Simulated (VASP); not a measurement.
# Si (a cell with a defect) in VASP: a series of runs

The runs below take Si (a cell with a defect) through single point, with LDA.

Program: VASP 6.6.1. These are calculated values, not measurements. Logs are shortened: lines on timing, memory, paths and dates and some standing lists are left out, and cuts for length are marked.

### 1 The cell of the first run

The cell holds a defect, 63 atoms: a = 10.860 Å, b = 10.860 Å, c = 10.860 Å, α = 90.00°, β = 90.00°, γ = 90.00°.

### 2 Single point, LDA

INCAR

```
  ALGO = Normal
  EDIFF = 1E-6
  ENCUT = 520
  ISIF = 2
  ISMEAR = 0
  LASPH = True
  LCHARG = False
  LREAL = Auto
  LWAVE = False
  NBANDS = 163
  NELECT = 250.0
  NELM = 100
  PREC = Accurate
  SIGMA = 0.05
```

KPOINTS

```
k-points
0
Gamma
  1 1 1
```

POSCAR

```
Si
1.0
   10.8600000000      0.0000000000      0.0000000000
    0.0000000000     10.8600000000      0.0000000000
    0.0000000000      0.0000000000     10.8600000000
Si
63
Direct
    0.5004321540     -0.0003232183     -0.0002999805
    0.6256018612      0.1248025788      0.1244714324
    0.7504675296      0.2496826858     -0.0003945660
    0.8753680733      0.3745605976      0.1244427718
    0.7503365731     -0.0003575624      0.2496496953
    0.8756358264      0.1244512738      0.3729642292
    0.0003443580     -0.0002597340     -0.0005911457
    0.1237089708      0.1243922064      0.1248986459
    0.2503858625      0.2496631680     -0.0003419667
    0.3771381192      0.3749284393      0.1247999986
    0.5004822882      0.4996417445     -0.0006173440
    0.6252179744      0.6230046963      0.1248062983
    0.7504885815      0.7496616690     -0.0004270357
    0.8756811021      0.8763419925      0.1248472266
    0.2529475100     -0.0006375899      0.2499430002
    0.3752649093      0.1256530302      0.3748443435
    0.5004739715      0.2496143809      0.2496145588
    0.6252393994      0.3748986788      0.3730172931
    0.7505469022      0.4996520660      0.2495918445
    0.8744671934      0.6248683680      0.3748165566
    0.5001463788     -0.0006357772      0.4972341416
    0.6252059498      0.1244211131      0.6262873487
    0.7504581749      0.2496772962      0.4996841370
    0.8757656764      0.3749504616      0.6262286535
    0.7505587205     -0.0003206940      0.7496346366
    0.8753389869      0.1249544440      0.8746373078
    0.0004290343      0.4997029516     -0.0003249754
    0.1256009230      0.6247918290      0.1237315857
    0.2503632460      0.7496575998     -0.0002684138
    0.3752720743      0.8744517318      0.1236939318
    0.0004161837      0.2497914952      0.2496728588
    0.1256106904      0.3736526545      0.3749244030
    0.2479621727      0.4998160386      0.2499624189
    0.3816133393      0.6183759180      0.3684475232
    0.5002136520      0.7520834814      0.2499607166
    0.6263944214      0.8744453751      0.3749150231
    0.0006820991     -0.0006214322      0.5020135698
    0.1256480691      0.1255165150      0.6244746906
    0.2504238809      0.2496192699      0.4997493372
    0.3752084521      0.3737280800      0.6245229639
    0.5001238342      0.4999214432      0.5020982429
    0.6263932969      0.6248246372      0.6245122274
    0.7504593827      0.7496442272      0.4997098237
    0.8745154586      0.8744603685      0.6244607426
    0.2480442769     -0.0006603972      0.7494614644
    0.3770821296      0.1245081362      0.8744234882
    0.5004638057      0.2497919067      0.7496480574
    0.6256823408      0.3745490182      0.8747036359
    0.7504617366      0.4996715640      0.7496206568
    0.8757409510      0.6230759914      0.8743334952
    0.0007398879      0.7472220257      0.2499541115
    0.1192966534      0.8808214227      0.3685136938
    0.0007110107      0.4999898520      0.4972043628
    0.1195045615      0.6187633858      0.6305103388
    0.3814966111      0.8807463390      0.6308280873
    0.0005466154      0.2496846238      0.7495495254
    0.1238328078      0.3749826945      0.8743756551
    0.2527465570      0.5000205948      0.7493535408
    0.3751639581      0.6249042250      0.8756227497
    0.5001026939      0.7472677451      0.7493981776
    0.6251965587      0.8763288206      0.8744042711
    0.0007848920      0.7520652742      0.7493119907
    0.1255885941      0.8744822788      0.8756270461
```

Potentials or basis: VASP PAW LDA potentials, release 64 (Si).

Launch:

```sh
> cat potpaw_LDA.64/Si/POTCAR > POTCAR
> mpirun -np 1 vasp_gam > vasp.out
```

OUTCAR:

```text
EDIFF = 1E-6
   ENCUT = 520
   ISIF = 2
   ISMEAR = 0
   LASPH = True
   LREAL = Auto
   NELECT = 250.0
   NELM = 100
   PREC = Accurate

 ion  position               nearest neighbor table
   1  0.500  1.000  1.000-  61 2.34  46 2.34  30 2.35   2 2.35
   2  0.626  0.125  0.124-   3 2.35   1 2.35   5 2.35  17 2.35
   3  0.750  0.250  1.000-  48 2.35  26 2.35   2 2.35   4 2.35
   4  0.875  0.375  0.124-   3 2.35  27 2.35  31 2.35  19 2.35
   5  0.750  1.000  0.250-   6 2.34  14 2.34  36 2.35   2 2.35
   6  0.876  0.124  0.373-  31 2.34   5 2.34  23 2.36  37 2.38
[... 25 lines left out ...]
  32  0.126  0.374  0.375-  33 2.34  53 2.34  39 2.34  31 2.35
  33  0.248  0.500  0.250-  34 2.33  32 2.34  28 2.34  10 2.38
  34  0.382  0.618  0.368-  41 2.33  33 2.33  35 2.33
  35  0.500  0.752  0.250-  34 2.33  36 2.34  30 2.34  12 2.38
  36  0.626  0.874  0.375-  21 2.34  35 2.34  43 2.34   5 2.35
  37  0.001  0.999  0.502-  52 2.33  44 2.34  38 2.34   6 2.38
  38  0.126  0.126  0.624-  45 2.34  37 2.34  39 2.34  56 2.35
  39  0.250  0.250  0.500-  38 2.34  40 2.34  32 2.34  16 2.34
  40  0.375  0.374  0.625-  41 2.34  58 2.34  39 2.34  47 2.35
[... 9 lines left out ...]
  50  0.876  0.623  0.874-  49 2.34  27 2.34  13 2.36  62 2.38
  51  0.001  0.747  0.250-  52 2.33  20 2.34  28 2.34  14 2.38
  52  0.119  0.881  0.369-  37 2.33  51 2.33  15 2.33
  53  0.001  0.500  0.497-  54 2.33  20 2.34  32 2.34  24 2.38
  54  0.120  0.619  0.631-  58 2.33  62 2.33  53 2.33
  55  0.381  0.881  0.631-  60 2.33  45 2.33  21 2.33
  56  0.001  0.250  0.750-  24 2.34  57 2.34  38 2.35  26 2.35
  57  0.124  0.375  0.874-  56 2.34  27 2.34   9 2.36  58 2.38
  58  0.253  0.500  0.749-  54 2.33  59 2.34  40 2.34  57 2.38
  59  0.375  0.625  0.876-  60 2.34  58 2.34  29 2.34  11 2.35
  60  0.500  0.747  0.749-  55 2.33  59 2.34  42 2.34  61 2.38
  61  0.625  0.876  0.874-   1 2.34  25 2.34  13 2.36  60 2.38
  62  0.001  0.752  0.749-  54 2.33  44 2.34  63 2.34  50 2.38
  63  0.126  0.874  0.876-  45 2.34  62 2.34  29 2.34   7 2.35

  LATTYP: Found a simple cubic cell.
 ALAT       =    10.8600000000

  Lattice vectors:

 A1 = (  10.8600000000,   0.0000000000,   0.0000000000)
 A2 = (   0.0000000000,  10.8600000000,   0.0000000000)
 A3 = (   0.0000000000,   0.0000000000,  10.8600000000)

Analysis of symmetry for initial positions (statically):
=====================================================================
 Subroutine PRICEL returns:
 Original cell was already a primitive cell.

 Routine SETGRP: Setting up the symmetry group for a
 simple cubic supercell.

 Subroutine GETGRP returns: Found  1 space group operations
 (whereof  1 operations were pure point group operations)
 out of a pool of 48 trial point group operations.

The static configuration has the point symmetry C_1 .

Analysis of symmetry for dynamics (positions and initial velocities):
=====================================================================
 Subroutine PRICEL returns:
 Original cell was already a primitive cell.

 Routine SETGRP: Setting up the symmetry group for a
 simple cubic supercell.

 Subroutine GETGRP returns: Found  1 space group operations
 (whereof  1 operations were pure point group operations)
 out of a pool of 48 trial point group operations.

The dynamic configuration has the point symmetry C_1 .

 Subroutine INISYM returns: Found  1 space group operations
 (whereof  1 operations are pure point group operations),
 and found     1 'primitive' translations

----------------------------------------------------------------------------------------

                                     Primitive cell

  volume of cell :    1280.8241

  direct lattice vectors                    reciprocal lattice vectors
    10.860000000  0.000000000  0.000000000     0.092081031  0.000000000  0.000000000
     0.000000000 10.860000000  0.000000000     0.000000000  0.092081031  0.000000000
     0.000000000  0.000000000 10.860000000     0.000000000  0.000000000  0.092081031

  length of vectors
    10.860000000 10.860000000 10.860000000     0.092081031  0.092081031  0.092081031

  position of ions in fractional coordinates (direct lattice)
     0.500432154  0.999676782  0.999700019
     0.625601861  0.124802579  0.124471432
     0.750467530  0.249682686  0.999605434
     0.875368073  0.374560598  0.124442772
     0.750336573  0.999642438  0.249649695
     0.875635826  0.124451274  0.372964229
[... 55 lines left out ...]
     0.000784892  0.752065274  0.749311991
     0.125588594  0.874482279  0.875627046

  ion indices of the primitive-cell ions
   primitive index   ion index
                 1           1
                 2           2
                 3           3
                 4           4
                 5           5
                 6           6
[... 55 lines left out ...]
                62          62
                63          63

----------------------------------------------------------------------------------------

 KPOINTS: k-points

Automatic generation of k-mesh.
 Grid dimensions read from file:
 generate k-points for:    1    1    1

 Generating k-lattice:

  Cartesian coordinates                     Fractional coordinates (reciprocal lattice)
     0.092081031  0.000000000  0.000000000     1.000000000  0.000000000  0.000000000
     0.000000000  0.092081031  0.000000000     0.000000000  1.000000000  0.000000000
     0.000000000  0.000000000  0.092081031     0.000000000  0.000000000  1.000000000

  Length of vectors
     0.092081031  0.092081031  0.092081031

  Shift w.r.t. Gamma in fractional coordinates (k-lattice)
     0.000000000  0.000000000  0.000000000

 Subroutine IBZKPT returns following result:
 ===========================================

 Found      1 irreducible k-points:

 Following reciprocal coordinates:
            Coordinates               Weight
  0.000000  0.000000  0.000000      1.000000
   k-points           NKPTS =      1   k-points in BZ     NKDIM =      1   number of bands    NBANDS=    163
   number of dos      NEDOS =    301   number of ions     NIONS =     63
   total plane-waves  NPLWV = 592704
   dimension x,y,z NGX =    84 NGY =   84 NGZ =   84
   dimension x,y,z NGXF=   168 NGYF=  168 NGZF=  168
   ions per type =              63
   NGX,Y,Z   is equivalent  to a cutoff of  12.86, 12.86, 12.86 a.u.
   NGXF,Y,Z  is equivalent  to a cutoff of  25.72, 25.72, 25.72 a.u.
 SYSTEM =  unknown system
   PREC   = accura    normal or accurate (medium, high low for compatibility)
   ISTART =      0    job   : 0-new  1-cont  2-samecut
   ICHARG =      2    charge: 1-file 2-atom 10-const
   ISPIN  =      1    spin polarized calculation?
   LNONCOLLINEAR =      F non collinear calculations
   LSORBIT =      F    spin-orbit coupling
   LASPH  =      T    aspherical Exc in radial PAW
   ENCUT  =  520.0 eV  38.22 Ry    6.18 a.u.  20.19 20.19 20.19*2*pi/ulx,y,z
   NELM   =    100;   NELMIN=  2; NELMDL= -5     # of ELM steps
   EDIFF  = 0.1E-05   stopping-criterion for ELM
   LREAL  =      T    real-space projection
   EDIFFG = 0.1E-04   stopping-criterion for IOM
   NSW    =      0    number of steps for IOM
   IBRION =     -1    ionic relax: 0-MD 1-quasi-New 2-CG
   NFREE  =      0    steps in history (QN), initial steepest desc. (CG)
   ISIF   =      2    stress and relaxation
   ISYM   =      2    0-nonsym 1-usesym 2-fastsym
   POTIM  = 0.5000    time-step for ionic-motion
   TEBEG  =    0.0;   TEEND  =   0.0 temperature during run
   PSTRESS=    0.0 pullay stress
   NELECT =     250.0000    total number of electrons
   NUPDOWN=      -1.0000    fix difference up-down
   EMIN   =  10.00;   EMAX   =-10.00  energy-range for DOS
   EFERMI =   0.00;   METHOD = LEGACY
   ISMEAR =     0;   SIGMA  =   0.05  broadening in eV -4-tet -1-fermi 0-gaus
   EFERMI_NEDOS =   21; number of points for ismear=-14 and -15
   IALGO  =     38    algorithm
   IMIX   =      4    mixing-type and parameters
     AMIX     =   0.40;   BMIX     =  1.00
     AMIX_MAG =   1.60;   BMIX_MAG =  1.00
  volume/ion in A,a.u.               =      20.33       137.20
  Fermi-wavevector in a.u.,A,eV,Ry     =   0.949639  1.794557 12.269916  0.901813
  Thomas-Fermi vector in A             =   2.077940
   LORBIT       =      0    0 simple, 1 ext, 2 COOP (PROOUT), +10 PAW based schemes
   GGA     = CA    functional components
   LHFCALC =     F    Hartree Fock is set to
   AEXX    =    0.0000 exact exchange contribution
   IVDW    =     0    specifies the selected vdW correction
   LEPSILON=     F    determine dielectric tensor
   LRPA    =     F    only Hartree local field effects (RPA)
 non-spin polarized calculation
 Gauss-broadening in eV      SIGMA  =   0.05
  energy-cutoff  :      520.00
  volume of cell :     1280.82
 maximum number of plane-waves:     17229
 NGX is ok and might be reduce to    84
   NGX = 41   NGY = 41   NGZ = 41

 number of electron     249.9999975 magnetization

 Free energy of the ion-electron system (eV)
  ---------------------------------------------------
  ext. energy  EPLUGINS =         0.00000000
  ---------------------------------------------------
  free energy    TOTEN  =      -377.66105352 eV

  energy without entropy =     -377.66105352  energy(sigma->0) =     -377.66105352

 E-fermi :   5.5914     XC(G=0):  -9.5020

 val. band max:        5.3412446750   @ k =   0.0000   0.0000   0.0000
 cond. band min:       6.2358527913   @ k =   0.0000   0.0000   0.0000
 fundamental gap:      0.8946081163
 Fermi energy:         5.5914003823

 k-point     1 :       0.0000    0.0000    0.0000
  band No.  band energies     occupation
      1      -6.2824      2.00000
      2      -5.2429      2.00000
      3      -5.2425      2.00000
      4      -5.2422      2.00000
      5      -5.2280      2.00000
      6      -5.2276      2.00000
[... 129 lines left out ...]
    136       6.7118      0.00000
    137       6.7537      0.00000
 [bands above 137 left out]

------------------------ aborting loop because EDIFF is reached ----------------------------------------

  FORCE on cell =-STRESS in cart. coord.  units (eV):
  Direction    XX          YY          ZZ          XY          YZ          ZX
  --------------------------------------------------------------------------------------
  -------------------------------------------------------------------------------------
  Total      -26.3910763    -26.3865259    -26.3929489     -0.0130568      0.0066554     -0.0061679
  in kB      -33.0124844    -33.0067923    -33.0148268     -0.0163327      0.0083252     -0.0077154
  external PRESSURE =     -33.0113678 kB  Pullay stress =       0.0000000 kB

 VOLUME and BASIS-vectors are now :
 -----------------------------------------------------------------------------
  energy-cutoff  :      520.00
  volume of cell :     1280.82
      direct lattice vectors                 reciprocal lattice vectors
    10.860000000  0.000000000  0.000000000     0.092081031  0.000000000  0.000000000
     0.000000000 10.860000000  0.000000000     0.000000000  0.092081031  0.000000000
     0.000000000  0.000000000 10.860000000     0.000000000  0.000000000  0.092081031

 POSITION                                       TOTAL-FORCE (eV/Angst)
 -----------------------------------------------------------------------------------
      5.43469     10.85649     10.85674         0.004430      0.004629     -0.004092
      6.79404      1.35536      1.35176        -0.013294     -0.010365      0.013595
      8.15008      2.71155     10.85572         0.002403     -0.000161      0.001531
      9.50650      4.06773      1.35145         0.003736      0.008520      0.014971
      8.14866     10.85612      2.71120         0.005182      0.002304     -0.005819
      9.50941      1.35154      4.05039        -0.003929      0.002939      0.003149
[... 55 lines left out ...]
      0.00852      8.16743      8.13753         0.001746     -0.002495     -0.002413
      1.36389      9.49688      9.50931        -0.007133      0.004257     -0.003598
 -----------------------------------------------------------------------------------
    total drift:                                0.065218     -0.046515     -0.048662

  FREE ENERGIE OF THE ION-ELECTRON SYSTEM (eV)
  ---------------------------------------------------
  free  energy   TOTEN  =      -377.6610535231 eV

  energy  without entropy=     -377.6610535231  energy(sigma->0) =     -377.66105352
```

It took 2.7 min on 1 thread of Intel Xeon 6975P-C (Granite Rapids), shared host; peak memory 0.68 GiB.

What came out:

- Free energy: -377.6611 eV
- Largest force: 0.029 eV/Å

Forces in eV/Å, atoms in the order of the input:
```
Si   0.004  0.005 -0.004
Si  -0.013 -0.010  0.014
Si   0.002  0.000  0.002
Si   0.004  0.009  0.015
Si   0.005  0.002 -0.006
Si  -0.004  0.003  0.003
Si   0.000  0.003  0.015
Si   0.002  0.001 -0.001
Si   0.002  0.001  0.001
Si  -0.005 -0.005  0.000
Si   0.001  0.002  0.014
Si   0.001  0.001 -0.002
Si  -0.002  0.002  0.004
Si  -0.001  0.000 -0.002
Si  -0.015  0.004 -0.002
Si   0.009 -0.006 -0.007
Si   0.004  0.004 -0.004
Si   0.001  0.000  0.000
Si  -0.006 -0.003 -0.003
Si   0.006 -0.008 -0.007
Si  -0.005  0.000  0.009
Si   0.000  0.002  0.004
Si   0.001 -0.001 -0.004
Si  -0.006 -0.003  0.005
Si  -0.006  0.004  0.003
Si   0.003 -0.013 -0.004
Si   0.000 -0.005 -0.007
Si  -0.008 -0.009  0.007
Si   0.004  0.000 -0.002
Si   0.011  0.008  0.006
Si   0.000 -0.010 -0.009
Si  -0.009  0.004 -0.008
Si   0.014  0.003 -0.005
Si  -0.015  0.021  0.013
Si  -0.005 -0.014 -0.004
Si  -0.002  0.010 -0.011
Si  -0.002  0.003 -0.004
Si  -0.010 -0.004  0.009
Si   0.005 -0.002 -0.005
Si   0.007  0.006  0.008
Si   0.004 -0.001 -0.007
Si  -0.009 -0.006  0.007
Si  -0.002 -0.003 -0.002
Si   0.004  0.011  0.010
Si   0.005  0.006 -0.002
Si   0.000 -0.002  0.004
Si   0.006 -0.009  0.002
Si  -0.014  0.008 -0.009
Si   0.005 -0.004  0.002
Si  -0.004 -0.002  0.004
Si  -0.002  0.012 -0.005
Si   0.019 -0.017  0.010
Si   0.006  0.005  0.004
Si   0.014  0.013 -0.015
Si  -0.010 -0.012 -0.023
Si  -0.003  0.001  0.005
Si  -0.008 -0.006  0.006
Si   0.004  0.005 -0.006
Si   0.008 -0.010 -0.011
Si   0.005  0.002 -0.001
Si   0.005  0.003  0.001
Si   0.002 -0.002 -0.002
Si  -0.007  0.004 -0.004
```

Caveat: the k points lie up to 0.58 Å⁻¹ apart; the cell carries a net charge on a neutralising background, which shifts energy and pressure; the cell is charged against a uniform background, so pressure and absolute levels hang on convention.

(Part 1 of 2 ends here.)
